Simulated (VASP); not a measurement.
VASP runs on MnSb (NiAs type) share one base input (PBE GGA, plane waves, VASP's PBE PAW potentials (set 64)) and change the settings named in each case.

**KPOINTS**
```
Automatic
0
Gamma
8 8 5
```

**INCAR**
```
ISPIN = 2   # spin-polarised
LASPH = .True.   # aspherical one-centre terms
NELM = 100
EDIFF = 1E-6
ALGO = Normal
LCHARG = .False.
SYSTEM = MnSb
ISMEAR = 1   # Methfessel-Paxton
ISIF = 2
LREAL = .False.   # projection in real space or not
GGA = PE   # PBE
ENCUT = 400
LWAVE = .False.
PREC = Accurate
LORBIT = 10
LMAXMIX = 4
MAGMOM = 2*3.6 2*0.0
SIGMA = 0.1   # width (eV)
```

File POSCAR:
```
MnSb
1
    2.0604710000    -3.6100190000     0.0000000000
    2.0604710000     3.6100190000     0.0000000000
    0.0000000000     0.0000000000     5.9004630000
Mn Sb
2 2
Direct
  0.0000000000   0.0000000000   0.5000000000
  0.0000000000   0.0000000000   0.0000000000
  0.3333330000   0.6666670000   0.2500000000
  0.6769530000   0.3436190000   0.7500000000
```

POTCAR, in this order: Mn_pv Sb (PBE.64 set). Program: vasp_std.

| change | E(σ→0) (eV/atom) | pressure (GPa) | largest force (eV/Å) | moment (μB) | −TS (eV) |
|---|---|---|---|---|---|
| base run | -6.5641 | -3.80 | 0.229 | 6.95 | -0.0009 |
| LDAU = .TRUE., LDAUJ = 0 0, LDAUL = 2 -1, LDAUTYPE = 2, LDAUU = 1.0 0 | -6.2634 | -1.44 | 0.247 | 7.25 | 0.0009 |
| LDAU = .TRUE., LDAUJ = 0 0, LDAUL = 2 -1, LDAUTYPE = 2, LDAUU = 2.0 0 | -6.0016 | 1.88 | 0.246 | 7.72 | -0.0001 |
| LDAU = .TRUE., LDAUJ = 0 0, LDAUL = 2 -1, LDAUTYPE = 2, LDAUU = 3.0 0 | -5.7756 | 4.04 | 0.252 | 7.92 | -0.0015 |
| LDAU = .TRUE., LDAUJ = 0 0, LDAUL = 2 -1, LDAUTYPE = 2, LDAUU = 4.0 0 | -5.5747 | … | … | … | 0.0000 |
| LDAU = .TRUE., LDAUJ = 0 0, LDAUL = 2 -1, LDAUTYPE = 2, LDAUU = 5.0 0 | -5.3942 | 7.47 | 0.290 | 8.17 | 0.0004 |
| LDAU = .TRUE., LDAUJ = 0 0, LDAUL = 2 -1, LDAUTYPE = 2, LDAUU = 6.0 0 | -5.2298 | 8.78 | 0.296 | 8.20 | 0.0000 |
| LDAU = .TRUE., LDAUJ = 0 0, LDAUL = 2 -1, LDAUTYPE = 2, LDAUU = 8.0 0 | -4.9429 | 11.27 | 0.308 | 8.35 | -0.0011 |
| LDAU = .TRUE., LDAUJ = 0 0, LDAUL = 2 -1, LDAUTYPE = 2, LDAUU = 5.0 0, LMAXMIX = 2 | -5.3942 | 7.46 | 0.290 | 8.17 | 0.0004 |

Question: Fill in the missing entries.

Answer: 
- LDAU = .TRUE., LDAUJ = 0 0, LDAUL = 2 -1, LDAUTYPE = 2, LDAUU = 4.0 0, pressure (GPa): 5.89
- LDAU = .TRUE., LDAUJ = 0 0, LDAUL = 2 -1, LDAUTYPE = 2, LDAUU = 4.0 0, largest force (eV/Å): 0.273
- LDAU = .TRUE., LDAUJ = 0 0, LDAUL = 2 -1, LDAUTYPE = 2, LDAUU = 4.0 0, moment (μB): 8.07

Energies of different potentials or functionals have different zeros. The moments were started parallel, and other spin orders were not tried in this run. Unless said otherwise, spin-orbit coupling is left out, though it shifts the bands of the heavy elements here.

Left out are runs that ran out of time, are held back, or changed the cell or the kind of run, fixed moments of cells without a moment, rows past the twelfth, gaps on odd meshes, pressures of charged cells and columns that move by less than the noise.

The compound is MnSb in the NiAs type structure. The cell was not relaxed at this level, it is distorted from the ideal structure.
